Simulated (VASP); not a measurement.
Method: PBE GGA, VASP's PBE PAW potentials (set 64) (plane waves; VASP).

VASP ran on this input.

POSCAR:
```
Zn35O36
9.8646430
  0.4999999184  -0.8660254002   0.0000000000
  0.4999999184   0.8660254002   0.0000000000
  0.0000000000   0.0000000000   1.0730013665
Zn O
35 36
Cartesian
  0.1668660324  -0.0960181601   0.2690686611
  0.1664137004   0.0963143691   0.0006320254
  0.1667523874  -0.0961520906   0.8057848476
  0.1686907681   0.0962792106   0.5373417277
  0.3351213556   0.1914229903   0.2705364341
  0.3331493746   0.3848947333   0.0006575373
  0.3343650221   0.1916575710   0.8026995187
  0.3343772672   0.3831267954   0.5373316786
  0.4999621351   0.4808872145   0.2689683485
  0.4999499273   0.6735674190   0.0013234516
  0.4998626929   0.4808414920   0.8057314281
  0.4998860574   0.6736515852   0.5375583124
  0.3327607853  -0.3845298170   0.2695691080
  0.3332795136  -0.1926867298   0.0007560541
  0.3334907721  -0.3851025145   0.8055211443
  0.3342903431  -0.1903102094   0.5373674004
  0.4999646085  -0.0939199693   0.2705573243
  0.4999215292   0.0962100896   1.0682361277
  0.4998492821  -0.0950260845   0.8028795432
  0.6647683074   0.1915660886   0.2704478935
  0.6667689033   0.3848984814   0.0004871355
  0.6652164031   0.1916650932   0.8024739568
  0.6654720937   0.3832242084   0.5372912828
  0.4999709348  -0.6741918719   0.2695180197
  0.4999663456  -0.4811551298   0.0019825701
  0.4998269040  -0.6733047296   0.8055053188
  0.4999321188  -0.4809755651   0.5352258760
  0.6672211883  -0.3845440540   0.2696058227
  0.6666169355  -0.1926997097   0.0007243302
  0.6662895857  -0.3851416328   0.8055497747
  0.6655296523  -0.1903705675   0.5373782750
  0.8329983693  -0.0959314955   0.2689762702
  0.8333698778   0.0963753535   0.0005290467
  0.8329945185  -0.0961370341   0.8057552279
  0.8311054117   0.0962926932   0.5372437755
  0.1662733952  -0.0962768879   0.4730681624
  0.1664499716   0.0959715809   0.2032488915
  0.1664236178  -0.0963938847   1.0089114856
  0.1659397310   0.0960505157   0.7405697895
  0.3158953610   0.2025059037   0.4651317739
  0.3334808512   0.3852390119   0.2032487084
  0.3315069490   0.1933694915   1.0088475717
  0.3330981442   0.3853420053   0.7405989664
  0.4999007832   0.4815222336   0.4730094005
  0.4999228493   0.6736787125   0.2046639827
  0.4999277578   0.4813043724   1.0088348902
  0.4998445972   0.6735463193   0.7409199189
  0.3323648409  -0.3842289723   0.4732326655
  0.3329481216  -0.1923440457   0.2033399944
  0.3335912211  -0.3851099728   1.0087692880
  0.3328002985  -0.1929165281   0.7406149600
  0.4998668596  -0.1159136897   0.4652205648
  0.4999511840   0.0963482810   0.2007418861
  0.4999389395  -0.0982636928   1.0090141501
  0.4997042469   0.0959896598   0.7629179061
  0.6838949254   0.2026395934   0.4650442014
  0.6664393541   0.3853455924   0.2031295155
  0.6682856624   0.1933680617   1.0086972667
  0.6666583426   0.3853736771   0.7405713867
  0.4999124469  -0.6744362641   0.4731612758
  0.4999740642  -0.4810357084   0.2055548927
  0.4999319815  -0.6732634551   1.0087347413
  0.4998739922  -0.4811619020   0.7394098181
  0.6675201615  -0.3842581755   0.4732725088
  0.6669753913  -0.1923760518   0.2033326297
  0.6663348293  -0.3851407972   1.0088207316
  0.6669427856  -0.1929066092   0.7406294574
  0.8334955474  -0.0962293603   0.4730520313
  0.8334267895   0.0960258179   0.2031894222
  0.8334502938  -0.0963670052   1.0088923283
  0.8336753152   0.0960633470   0.7405000871
```

File KPOINTS:
```
Automatic mesh
0
Gamma
1 1 1
0 0 0
```

**INCAR**
```
SYSTEM = Zn35O36
PREC = Normal
ENCUT = 400
EDIFF = 1E-6
NELM = 100
ALGO = Fast
LREAL = Auto
LASPH = .TRUE.
ISMEAR = 0
SIGMA = 0.05
GGA = PE
LMAXMIX = 4
LWAVE = .TRUE.
LCHARG = .FALSE.
NELMIN = 4
ISYM = 0
NELECT = 634.0
ISPIN = 2
NUPDOWN = 2
MAGMOM = 71*0.0282
LORBIT = 11
LHYPERFINE = .TRUE.
```

POTCAR, in this order: Zn O (PBE.64 set). Program: vasp_gam. Read from the step before: WAVECAR.

Output

OUTCAR:
```
 ion  position               nearest neighbor table
   1  0.222  0.111  0.251-  49 2.00  37 2.00  45 2.00  36 2.01
   2  0.111  0.222  0.001-  42 1.99  37 2.00  62 2.00  38 2.01
   3  0.222  0.111  0.751-  51 2.00  39 2.00  38 2.00  47 2.01
   4  0.113  0.224  0.501-  40 1.93  36 2.00  39 2.00  60 2.01
   5  0.225  0.446  0.252-  40 1.93  53 2.00  37 2.02  41 2.02
   6  0.111  0.555  0.001-  42 1.99  41 2.00  66 2.00  46 2.01
   7  0.224  0.445  0.748-  55 1.92  39 2.01  43 2.01  42 2.03
   8  0.113  0.556  0.501-  40 1.93  44 2.00  43 2.01  64 2.01
   9  0.222  0.778  0.251-  57 2.00  41 2.00  45 2.00  44 2.01
  10  0.111  0.889  0.001-  38 2.00  70 2.00  46 2.00  45 2.01
  11  0.222  0.777  0.751-  43 2.00  59 2.00  46 2.00  47 2.01
  12  0.111  0.889  0.501-  36 2.00  44 2.00  68 2.00  47 2.01
  13  0.555  0.111  0.251-  49 2.01  57 2.01  61 2.01  48 2.01
  14  0.445  0.222  0.001-  54 1.99  49 2.00  50 2.00  38 2.01
  15  0.556  0.111  0.751-  51 2.00  59 2.00  63 2.00  50 2.00
  16  0.444  0.224  0.501-  52 1.93  36 2.00  51 2.01  48 2.01
  17  0.554  0.446  0.252-  52 1.93  53 2.00  49 2.02  65 2.02
  18  0.444  0.555  0.996-  54 2.01  42 2.01  58 2.01  53 2.03
  19  0.555  0.445  0.748-  55 1.93  51 2.01  67 2.01  54 2.03
  20  0.554  0.775  0.252-  56 1.93  53 2.00  57 2.02  69 2.02
  21  0.445  0.889  0.000-  58 1.99  57 2.00  50 2.00  46 2.00
  22  0.555  0.776  0.748-  55 1.93  59 2.01  71 2.01  58 2.03
  23  0.444  0.887  0.501-  56 1.93  44 2.00  59 2.01  48 2.01
  24  0.889  0.111  0.251-  37 2.00  69 2.01  61 2.01  60 2.01
  25  0.778  0.222  0.002-  66 2.00  50 2.00  62 2.00  61 2.01
  26  0.889  0.111  0.751-  39 2.00  71 2.00  63 2.00  62 2.00
  27  0.778  0.222  0.499-  64 2.00  60 2.00  48 2.00  63 2.01
  28  0.889  0.445  0.251-  41 2.00  65 2.01  61 2.01  64 2.01
  29  0.778  0.555  0.001-  54 1.99  65 2.00  66 2.00  70 2.01
  30  0.889  0.444  0.751-  67 2.00  43 2.00  63 2.00  66 2.01
  31  0.775  0.556  0.501-  52 1.93  68 2.00  67 2.01  64 2.01
  32  0.888  0.778  0.251-  65 2.00  69 2.00  45 2.00  68 2.01
  33  0.778  0.889  0.000-  58 1.99  69 2.00  62 2.00  70 2.01
  34  0.888  0.777  0.751-  67 2.00  71 2.00  70 2.00  47 2.01
  35  0.776  0.887  0.501-  56 1.93  68 2.00  71 2.01  60 2.01
  36  0.222  0.111  0.441-  12 2.00  16 2.00   4 2.00   1 2.01
  37  0.111  0.222  0.189-   2 2.00   1 2.00  24 2.00   5 2.02
  38  0.222  0.111  0.940-  10 2.00   3 2.00  14 2.01   2 2.01
  39  0.110  0.221  0.690-  26 2.00   3 2.00   4 2.00   7 2.01
...
```

### OSZICAR
```
       N       E                     dE             d eps       ncg     rms          rms(c)
DAV:   1    -0.315306586505E+03   -0.31531E+03   -0.55063E-04  2360   0.133E-01    0.985E-02
RMM:   2    -0.315306727624E+03   -0.14112E-03   -0.69399E-04  1762   0.380E-02    0.210E-01
RMM:   3    -0.315306489418E+03    0.23821E-03   -0.24832E-04  1675   0.292E-02    0.299E-02
RMM:   4    -0.315306500388E+03   -0.10970E-04   -0.53983E-05  1640   0.100E-02    0.118E-02
RMM:   5    -0.315306503778E+03   -0.33899E-05   -0.21336E-05  1466   0.622E-03    0.581E-03
RMM:   6    -0.315306503914E+03   -0.13634E-06   -0.23720E-06  1133   0.264E-03
   1 F= -.31530650E+03 E0= -.31528943E+03  d E =-.341462E-01  mag=     2.0000
```

File OUTCAR:
```
------------------------ aborting loop because EDIFF is reached ----------------------------------------
  FORCE on cell =-STRESS in cart. coord.  units (eV):
  Direction    XX          YY          ZZ          XY          YZ          ZX
  --------------------------------------------------------------------------------------
  Total      -39.7059171    -39.1387385    -41.0421861     -0.0086121     -0.0247827     -0.0246982
  in kB      -71.3166379    -70.2979165    -73.7167390     -0.0154684     -0.0445127     -0.0443610
  external PRESSURE =     -71.7770978 kB  Pullay stress =       0.0000000 kB
  volume of cell :      892.02
      direct lattice vectors                 reciprocal lattice vectors
     4.932320695 -8.543031402  0.000000000     0.101372159 -0.058527234  0.000000000
     4.932320695  8.543031402  0.000000000     0.101372159  0.058527234  0.000000000
     0.000000000  0.000000000 10.584775419     0.000000000  0.000000000  0.094475316
 POSITION                                       TOTAL-FORCE (eV/Angst)
 -----------------------------------------------------------------------------------
      1.64607     -0.94718      2.65427         0.002676      0.000924      0.001586
      1.64161      0.95011      0.00623         0.010040     -0.004584     -0.001606
      1.64495     -0.94851      7.94878        -0.004292     -0.001606     -0.011627
      1.66407      0.94976      5.30068         0.006090      0.002858     -0.003523
      3.30585      1.88832      2.66875         0.005198     -0.003539     -0.003566
      3.28640      3.79685      0.00649         0.002847     -0.004350     -0.002739
      3.29839      1.89063      7.91834        -0.000538      0.001876      0.008331
      3.29851      3.77941      5.30059         0.002284     -0.008401     -0.002628
      4.93195      4.74378      2.65328        -0.000977     -0.003846      0.006983
      4.93183      6.64450      0.01306        -0.001518     -0.000867     -0.001244
      4.93097      4.74333      7.94825         0.001633      0.002593     -0.009564
      4.93120      6.64533      5.30282        -0.001703      0.001286      0.007679
      3.28257     -3.79325      2.65920         0.001916     -0.001991      0.009185
      3.28768     -1.90079      0.00746         0.001673      0.009929     -0.002018
      3.28977     -3.79890      7.94618         0.004078     -0.005948     -0.010228
      3.29765     -1.87734      5.30094         0.004231      0.001612     -0.003329
      4.93197     -0.92649      2.66895         0.001030      0.001356     -0.000726
      4.93155      0.94908     10.53777         0.000325      0.000552      0.007173
      4.93083     -0.93740      7.92012         0.002951      0.004146      0.007316
      6.55770      1.88973      2.66787        -0.004804     -0.005135     -0.003770
      6.57744      3.79689      0.00481        -0.004054     -0.004029     -0.001373
      6.56212      1.89071      7.91612        -0.003264     -0.004848      0.015553
      6.56464      3.78037      5.30019        -0.001516     -0.007596     -0.003358
      4.93203     -6.65066      2.65870        -0.000991      0.002670      0.009622
      4.93199     -4.74642      0.01956        -0.002170      0.000530     -0.008424
      4.93061     -6.64191      7.94602        -0.001076      0.007486     -0.011741
      4.93165     -4.74465      5.27981        -0.001960     -0.001198     -0.010197
      6.58190     -3.79339      2.65957        -0.005093     -0.002575      0.009430
      6.57594     -1.90091      0.00715        -0.002003      0.010720     -0.001680
      6.57271     -3.79928      7.94646        -0.004609     -0.004161     -0.013804
      6.56521     -1.87794      5.30104        -0.008893      0.004567     -0.005567
      8.21723     -0.94633      2.65335        -0.003519     -0.000248      0.005631
      8.22090      0.95071      0.00522        -0.007213     -0.003397      0.000233
      8.21719     -0.94836      7.94849         0.003293      0.000382     -0.012563
      8.19856      0.94989      5.29972        -0.011014      0.005826     -0.004010
      1.64023     -0.94974      4.66665         0.003355      0.001828      0.011506
      1.64197      0.94673      2.00498         0.001636     -0.003584     -0.001463
      1.64171     -0.95089      9.95255         0.004192      0.003844     -0.010614
      1.63694      0.94750      7.30546         0.008838      0.000911      0.000299
      3.11619      1.99765      4.58836         0.002625     -0.001587     -0.001510
      3.28967      3.80025      2.00498         0.004406      0.000378      0.000446
      3.27020      1.90752      9.95192        -0.002228     -0.000081      0.007354
      3.28589      3.80126      7.30574        -0.001016     -0.006649     -0.000833
      4.93134      4.75004      4.66607        -0.000591     -0.006117      0.010287
      4.93156      6.64560      2.01894         0.000259     -0.000764      0.012586
      4.93161      4.74790      9.95180        -0.000452     -0.003245     -0.006706
      4.93079      6.64429      7.30891         0.002071      0.001125      0.000746
      3.27866     -3.79028      4.66827        -0.003284      0.001975      0.002846
      3.28441     -1.89741      2.00588        -0.002919      0.003597     -0.000363
      3.29076     -3.79897      9.95115        -0.005716      0.003686     -0.006106
      3.28296     -1.90305      7.30590         0.003377      0.009716      0.000102
      4.93101     -1.14345      4.58923         0.007339     -0.000356     -0.005236
      4.93184      0.95044      1.98025         0.000701      0.001397     -0.009672
      4.93172     -0.96934      9.95356         0.000013     -0.000874      0.004141
      4.92940      0.94690      7.52591         0.011195      0.007861      0.023044
      6.74638      1.99897      4.58750         0.002273     -0.007019      0.001603
      6.57419      3.80130      2.00380        -0.003241     -0.001192      0.000094
      6.59240      1.90751      9.95044         0.001108      0.001065      0.008214
      6.57635      3.80157      7.30547        -0.000528     -0.005175     -0.001851
      4.93146     -6.65307      4.66757        -0.000247     -0.004014      0.003093
      4.93207     -4.74525      2.02773         0.000302     -0.002322      0.005027
      4.93165     -6.64150      9.95081        -0.001207     -0.007184     -0.005014
      4.93108     -4.74649      7.29401         0.001292      0.001573      0.010314
      6.58485     -3.79057      4.66866         0.001781      0.001918      0.001583
      6.57947     -1.89772      2.00580        -0.000080      0.004270     -0.000784
      6.57316     -3.79928      9.95166         0.005503      0.005106     -0.008855
      6.57915     -1.90295      7.30605        -0.006852      0.007538      0.000764
      8.22214     -0.94927      4.66649        -0.002861     -0.001750      0.007645
      8.22146      0.94726      2.00439        -0.001328     -0.001233     -0.002340
      8.22169     -0.95063      9.95236        -0.003546      0.002657     -0.010111
      8.22391      0.94763      7.30477        -0.005227      0.001709      0.000326
 -----------------------------------------------------------------------------------
    total drift:                                0.015486      0.007766      0.135290
  FREE ENERGIE OF THE ION-ELECTRON SYSTEM (eV)
  ---------------------------------------------------
  free  energy   TOTEN  =      -315.3065039143 eV

  energy  without entropy=     -315.2723577369  energy(sigma->0) =     -315.28943083

 total charge

# of ion       s       p       d       tot
------------------------------------------
    1        0.438   0.450   9.876  10.765
    2        0.440   0.455   9.877  10.772
    3        0.438   0.451   9.877  10.766
    4        0.447   0.472   9.868  10.787
    5        0.443   0.462   9.867  10.772
    6        0.440   0.455   9.877  10.772
    7        0.443   0.465   9.870  10.779
    8        0.447   0.471   9.868  10.787
    9        0.438   0.450   9.876  10.764
   10        0.438   0.451   9.879  10.767
   11        0.438   0.452   9.877  10.767
   12        0.439   0.454   9.876  10.769
   13        0.436   0.447   9.875  10.758
...
```
(Selected blocks of OUTCAR.)

At this cut-off the stress carries a Pulay error, which pulls relaxed volumes low. The cell is charged, with a uniform compensating background, and neither the total energy nor the pressure is corrected for it, so the large negative pressure isn't a physical stress of the defect.  The supercell is sampled at Γ alone, which is coarse: total energies, pressure and levels can be off, energies of defects by several tenths of an eV.

The cell is a supercell with a defect, built from ZnO (wurtzite): vac_Zn, charge +2. The total moment is held at 2 μB (NUPDOWN), so this need not be the lowest spin state.
